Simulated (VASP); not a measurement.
# MgH2 in VASP: how settings move the PBE single point, part 2 of 2

The system is fluorite MgH2, a generated structure that needn't be the ground state.

VASP 6.6.1, plane waves, PAW; reference level PBE. The steps go on from the part before.

## (4) Altered input 2

The input, INCAR:

```
ENCUT = 520.000000
SIGMA = 0.020000
EDIFF = 1.00e-07
PREC = Accurate
IBRION = -1
ISIF = 2
ISMEAR = -1
NBANDS = 9
NELM = 120
NSW = 0
LASPH = .TRUE.
LCHARG = .FALSE.
LWAVE = .FALSE.
LREAL = .FALSE.
NELECT = 3
GGA = PE
```

The input, KPOINTS:

```
KPOINTS created by Atomic Simulation Environment
0
Monkhorst-Pack
10 10 10
0 0 0
```

The input, POSCAR:

```
Mg H
 1.0000000000000000
    -0.0000000000000000    2.3649613291016132    2.3649613291016132
     2.3649613291016132   -0.0000000000000000    2.3649613291016132
     2.3649613291016132    2.3649613291016132   -0.0000000000000000
 Mg  H
   1   2
Cartesian
 -0.0000000000000000  0.0000000000000000  0.0000000000000000
  1.1824806645508066  1.1824806645508066  1.1824806645508066
  3.5474419936524195  3.5474419936524200  3.5474419936524200
```

On the command line:

```
$ mpirun -np 1 vasp_std
```

Printed to the terminal (iteration lines stand in OSZICAR):

```text
POSCAR found type information on POSCAR MgH
 POSCAR found :  2 types and       3 ions
 LDA part: xc-table for (Slater+PW92), standard interpolation
 POSCAR, INCAR and KPOINTS ok, starting setup
 FFT: planning ... GRIDC
 FFT: planning ... GRID_SOFT
 FFT: planning ... GRID
 WAVECAR not read
 entering main loop
 the old and the new charge density differ
    0.241E+00
```

OSZICAR:

```text
N       E                     dE             d eps       ncg     rms          rms(c)
DAV:   1    -0.593804759605E+01   -0.59380E+01   -0.10184E+03  2092   0.193E+02
DAV:   2    -0.882075521410E+01   -0.28827E+01   -0.27550E+01  2608   0.294E+01
DAV:   3    -0.888774875177E+01   -0.66994E-01   -0.66878E-01  2388   0.392E+00
DAV:   4    -0.888787347638E+01   -0.12472E-03   -0.12472E-03  2667   0.161E-01
DAV:   5    -0.888787381950E+01   -0.34312E-06   -0.34313E-06  2400   0.710E-03    0.241E+00
DAV:   6    -0.936272588693E+01   -0.47485E+00   -0.11354E-01  2040   0.115E+00    0.107E+00
DAV:   7    -0.934818404958E+01    0.14542E-01   -0.12508E-01  2201   0.147E+00    0.631E-01
DAV:   8    -0.933918242528E+01    0.90016E-02   -0.12943E-02  2078   0.484E-01    0.124E-01
DAV:   9    -0.933921208411E+01   -0.29659E-04   -0.82616E-04  2500   0.119E-01    0.341E-02
DAV:  10    -0.933919342327E+01    0.18661E-04   -0.28499E-05  2239   0.208E-02    0.736E-03
DAV:  11    -0.933919382613E+01   -0.40286E-06   -0.33627E-06  2463   0.706E-03    0.344E-03
DAV:  12    -0.933919398204E+01   -0.15590E-06   -0.36501E-07  2284   0.239E-03    0.336E-04
DAV:  13    -0.933919397472E+01    0.73195E-08   -0.21482E-08  1195   0.557E-04
   1 F= -.93391940E+01 E0= -.93390945E+01  d E =-.198959E-03
```

Parts of OUTCAR:

```text
k-points           NKPTS =    110   k-points in BZ     NKDIM =    110   number of bands    NBANDS=      9

   NELECT =       3.0000    total number of electrons

   dimension x,y,z NGX =    28 NGY =   28 NGZ =   28
   dimension x,y,z NGXF=    56 NGYF=   56 NGZF=   56

  energy-cutoff  :      520.00
  volume of cell :       26.45
      direct lattice vectors                 reciprocal lattice vectors
     0.000000000  2.364961329  2.364961329    -0.211419947  0.211419947  0.211419947
     2.364961329  0.000000000  2.364961329     0.211419947 -0.211419947  0.211419947
     2.364961329  2.364961329  0.000000000     0.211419947  0.211419947 -0.211419947

 k-points in reciprocal lattice and weights: KPOINTS created by Atomic Simulation Env
   0.05000000  0.05000000  0.05000000       0.002
   0.15000000  0.05000000  0.05000000       0.006
   0.25000000  0.05000000  0.05000000       0.006
   0.35000000  0.05000000  0.05000000       0.006
   0.45000000  0.05000000  0.05000000       0.006
  -0.45000000  0.05000000  0.05000000       0.006
  -0.35000000  0.05000000  0.05000000       0.006
  -0.25000000  0.05000000  0.05000000       0.006
[... 102 more k-points ...]

 E-fermi :  -0.4563

 k-point     1 :       0.0500    0.0500    0.0500
  band No.  band energies     occupation
      1      -6.7181      2.00000
      2       3.2667      0.00000
      3      12.7399      0.00000
      4      12.9249      0.00000
      5      12.9249      0.00000
      6      15.8118      0.00000
      7      16.1665      0.00000
      8      16.1665      0.00000
      9      16.3163      0.00000

 k-point     2 :       0.1500    0.0500    0.0500
  band No.  band energies     occupation
      1      -6.4792      2.00000
      2       2.8119      0.00000
      3      11.6956      0.00000
      4      12.4708      0.00000
      5      13.1856      0.00000
      6      14.7878      0.00000
      7      16.2614      0.00000
      8      16.9062      0.00000
      9      17.3981      0.00000

 k-point     3 :       0.2500    0.0500    0.0500
  band No.  band energies     occupation
      1      -5.8897      2.00000
      2       1.7657      0.00000
      3      10.5560      0.00000
      4      12.1334      0.00000
      5      13.1043      0.00000
      6      13.2776      0.00000
      7      15.3228      0.00000
      8      17.1215      0.00000
      9      17.7983      0.00000

 k-point     4 :       0.3500    0.0500    0.0500
  band No.  band energies     occupation
      1      -4.9707      2.00000
      2       0.3269      0.00000
      3       9.8853      0.00000
      4      11.9025      0.00000
      5      12.0479      0.00000
      6      13.0827      0.00000
      7      13.9074      0.00000
      8      15.8018      0.00000
      9      19.6574      0.00000

 k-point     5 :       0.4500    0.0500    0.0500
  band No.  band energies     occupation
      1      -3.7594      2.00000
      2      -1.2650      2.00000
      3       9.7439      0.00000
      4      10.8561      0.00000
      5      12.2558      0.00000
      6      12.8158      0.00000
      7      13.3134      0.00000
      8      14.7115      0.00000
      9      21.9153      0.00000

[... the tables of k-points 6 to 110 left out ...]

  Total       -4.8614744     -4.8614744     -4.8614744     -0.0000000     -0.0000000     -0.0000000
  in kB     -294.4262060   -294.4262060   -294.4262060     -0.0000000     -0.0000000     -0.0000000
  external PRESSURE =    -294.4262060 kB  Pullay stress =       0.0000000 kB

 POSITION                                       TOTAL-FORCE (eV/Angst)
 -----------------------------------------------------------------------------------
      0.00000      0.00000      0.00000         0.000000     -0.000000     -0.000000
      1.18248      1.18248      1.18248        -0.000000     -0.000000     -0.000000
      3.54744      3.54744      3.54744         0.000000      0.000000      0.000000
 -----------------------------------------------------------------------------------
    total drift:                                0.000000      0.000000      0.000000

  FREE ENERGIE OF THE ION-ELECTRON SYSTEM (eV)
  ---------------------------------------------------
  free  energy   TOTEN  =        -9.3391939747 eV

  energy  without entropy=       -9.3389950155  energy(sigma->0) =       -9.33909450
```

Wall time 31 s (1 MPI rank of Intel Xeon Platinum 8488C, shared host); peak memory 0.17 GiB.

Changed: NELECT = 3, shifted mesh. VASP runs to the end. Its total energy is on another scale than the reference's; the pressure goes from 0.7 to -29.4 GPa. The pressure of a charged cell depends on the background and is no physical response. The cell is charged, with a uniform background to balance it.

## (5) Altered input 3

The input, INCAR:

```
ENCUT = 520.000000
SIGMA = 0.020000
EDIFF = 1.00e-07
GGA = PE
IBRION = -1
ISIF = 2
ISMEAR = -1
NBANDS = 9
NELM = 120
NSW = 0
LASPH = .TRUE.
LCHARG = .FALSE.
LWAVE = .FALSE.
LREAL = .FALSE.
PREC = High
```

The input, KPOINTS:

```
KPOINTS created by Atomic Simulation Environment
0
Gamma
10 10 10
0 0 0
```

The input, POSCAR:

```
Mg H
 1.0000000000000000
    -0.0000000000000000    2.3649613291016132    2.3649613291016132
     2.3649613291016132   -0.0000000000000000    2.3649613291016132
     2.3649613291016132    2.3649613291016132   -0.0000000000000000
 Mg  H
   1   2
Cartesian
 -0.0000000000000000  0.0000000000000000  0.0000000000000000
  1.1824806645508066  1.1824806645508066  1.1824806645508066
  3.5474419936524195  3.5474419936524200  3.5474419936524200
```

On the command line:

```
$ mpirun -np 1 vasp_std
```

Standard output, without the iteration lines:

```text
POSCAR found type information on POSCAR MgH
 POSCAR found :  2 types and       3 ions
 LDA part: xc-table for (Slater+PW92), standard interpolation
 POSCAR, INCAR and KPOINTS ok, starting setup
 FFT: planning ... GRIDC
 FFT: planning ... GRID_SOFT
 FFT: planning ... GRID
 WAVECAR not read
 entering main loop
```

OSZICAR:

```text
N       E                     dE             d eps       ncg     rms          rms(c)
DAV:   1    -0.322721120364E+01   -0.32272E+01   -0.17076E+03   886   0.330E+02
DAV:   2    -0.904342600432E+01   -0.58162E+01   -0.53704E+01  1183   0.431E+01
DAV:   3    -0.916637027524E+01   -0.12294E+00   -0.12286E+00  1041   0.618E+00
DAV:   4    -0.916659119068E+01   -0.22092E-03   -0.22091E-03  1215   0.243E-01
DAV:   5    -0.916659172793E+01   -0.53725E-06   -0.53716E-06  1016   0.964E-03    0.470E+00
DAV:   6    -0.866477149325E+01    0.50182E+00   -0.34072E-01   882   0.227E+00    0.238E+00
DAV:   7    -0.849284384255E+01    0.17193E+00   -0.45271E-01   903   0.287E+00    0.372E-01
DAV:   8    -0.849666576895E+01   -0.38219E-02   -0.86837E-03   979   0.492E-01    0.598E-02
DAV:   9    -0.849660796894E+01    0.57800E-04   -0.27583E-04   995   0.772E-02    0.144E-02
DAV:  10    -0.849662733489E+01   -0.19366E-04   -0.36810E-05   948   0.308E-02    0.117E-02
DAV:  11    -0.849662600553E+01    0.13294E-05   -0.52927E-06  1028   0.829E-03    0.194E-03
DAV:  12    -0.849662593228E+01    0.73249E-07   -0.16150E-07   990   0.244E-03
   1 F= -.84966259E+01 E0= -.84965876E+01  d E =-.767585E-04
```

OUTCAR, selected sections:

```text
k-points           NKPTS =     47   k-points in BZ     NKDIM =     47   number of bands    NBANDS=      9

   NELECT =       4.0000    total number of electrons

   dimension x,y,z NGX =    28 NGY =   28 NGZ =   28
   dimension x,y,z NGXF=    32 NGYF=   32 NGZF=   32

  energy-cutoff  :      520.00
  volume of cell :       26.45
      direct lattice vectors                 reciprocal lattice vectors
     0.000000000  2.364961329  2.364961329    -0.211419947  0.211419947  0.211419947
     2.364961329  0.000000000  2.364961329     0.211419947 -0.211419947  0.211419947
     2.364961329  2.364961329  0.000000000     0.211419947  0.211419947 -0.211419947

 k-points in reciprocal lattice and weights: KPOINTS created by Atomic Simulation Env
   0.00000000  0.00000000  0.00000000       0.001
   0.10000000  0.00000000  0.00000000       0.008
   0.20000000  0.00000000  0.00000000       0.008
   0.30000000  0.00000000  0.00000000       0.008
   0.40000000  0.00000000  0.00000000       0.008
   0.50000000  0.00000000  0.00000000       0.004
   0.10000000  0.10000000  0.00000000       0.006
   0.20000000  0.10000000  0.00000000       0.024
[... 39 more k-points ...]

 E-fermi :   3.0923

 k-point     1 :       0.0000    0.0000    0.0000
  band No.  band energies     occupation
      1      -7.0036      2.00000
      2       4.0391      0.00000
      3      12.4799      0.00000
      4      12.4799      0.00000
      5      12.4799      0.00000
      6      15.1565      0.00000
      7      15.1565      0.00000
      8      15.1565      0.00000
      9      15.9143      0.00000

 k-point     2 :       0.1000    0.0000    0.0000
  band No.  band energies     occupation
      1      -6.8182      2.00000
      2       3.6144      0.00000
      3      11.6220      0.00000
      4      12.2246      0.00000
      5      12.2246      0.00000
      6      15.0904      0.00000
      7      15.7263      0.00000
      8      15.7264      0.00000
      9      16.2478      0.00000

 k-point     3 :       0.2000    0.0000    0.0000
  band No.  band energies     occupation
      1      -6.2676      2.00000
      2       2.4475      2.00000
      3      10.5185      0.00000
      4      11.8454      0.00000
      5      11.8454      0.00000
      6      13.6285      0.00000
      7      15.6364      0.00000
      8      15.6364      0.00000
      9      17.3546      0.00000

 k-point     4 :       0.3000    0.0000    0.0000
  band No.  band energies     occupation
      1      -5.3672      2.00000
      2       0.8228      2.00000
      3       9.8954      0.00000
      4      11.6718      0.00000
      5      11.6718      0.00000
      6      12.2127      0.00000
      7      14.1968      0.00000
      8      14.1968      0.00000
      9      19.2142      0.00000

 k-point     5 :       0.4000    0.0000    0.0000
  band No.  band energies     occupation
      1      -4.1456      2.00000
      2      -0.9481      2.00000
      3       9.7778      0.00000
      4      11.0805      0.00000
      5      11.7955      0.00000
      6      11.7955      0.00000
      7      13.0585      0.00000
      8      13.0585      0.00000
      9      21.4208      0.00000

[... the tables of k-points 6 to 47 left out ...]

  Total        0.1221661      0.1221661      0.1221661      0.0000000     -0.0000000      0.0000000
  in kB        7.3987656      7.3987656      7.3987656      0.0000000     -0.0000000      0.0000000
  external PRESSURE =       7.3987656 kB  Pullay stress =       0.0000000 kB

 POSITION                                       TOTAL-FORCE (eV/Angst)
 -----------------------------------------------------------------------------------
      0.00000      0.00000      0.00000        -0.000000      0.000000     -0.000000
      1.18248      1.18248      1.18248        -0.000000     -0.000000      0.000000
      3.54744      3.54744      3.54744         0.000000      0.000000     -0.000000
 -----------------------------------------------------------------------------------
    total drift:                                0.000000      0.000000      0.000000

  FREE ENERGIE OF THE ION-ELECTRON SYSTEM (eV)
  ---------------------------------------------------
  free  energy   TOTEN  =        -8.4966259323 eV

  energy  without entropy=       -8.4965491738  energy(sigma->0) =       -8.49658755
```

Wall time 12 s (1 MPI rank of Intel Xeon Platinum 8488C, shared host); peak memory 0.12 GiB.

Changed: PREC = High. The run ends normally. Against the reference the energy moves by less than 0.1 meV/atom.

## (6) All runs together

This closing draws on all 2 parts.

| run | changed | ending | energy change (meV/atom) | pressure (GPa) | gap on the mesh (eV; negative: overlap) | electronic steps | time | usable |
| --- | --- | --- | --- | --- | --- | --- | --- | --- |
| ref. | – | converged | 0 | 0.7 | -1.33 | 12 | 16 s | yes |
| 1 | LREAL = Auto, NELM = 73 | converged | 0.0 | 0.7 | -1.33 | 12 | 23 s | yes |
| 2 | NELECT = 3, shifted mesh | converged | – | -29.4 | – | 13 | 31 s | no |
| 3 | PREC = High | converged | 0.0 | 0.7 | -1.33 | 12 | 12 s | yes |

Of 3 altered inputs, 1 ended normally on a faulty or unsound input, 2 gave usable results.
